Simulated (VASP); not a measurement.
Given:

```xyz
2
Lattice="0.0000 2.8886 2.8886 2.8886 0.0000 2.8886 2.8886 2.8886 0.0000" Properties=species:S:1:pos:R:3 pbc="T T T"
Eu     0.0000     0.0000     0.0000
S      2.8886     2.9636     2.8886
```

Level of theory: PBEsol GGA, VASP's PBE PAW potentials (set 64) (plane waves; VASP). Run with 480 eV cut-off, 8×8×8 Γ-centred mesh, Gaussian smearing of 0.050 eV, potentials Eu_2 S.

The 4f electrons are frozen in the core of the lanthanide potential, so 4f levels, which can set the real gap, and their magnetism are missing.

### Question
Give the force on each atom (eV/Å).

### Answer

```
atom     Fx      Fy     Fz
----  -----  ------  -----
Eu1   0.000   0.261  0.000
S2    0.000  -0.261  0.000
```

### Question
Give the stress tensor in GPa (positive for a compressed cell).

### Answer

```
-0.07   0.00   0.00
 0.00   0.47   0.00
 0.00   0.00  -0.07
```
The pressure is its mean diagonal, 0.11 GPa.

The compound is EuS in the rock salt structure. This cell was strained or had an atom moved on purpose.
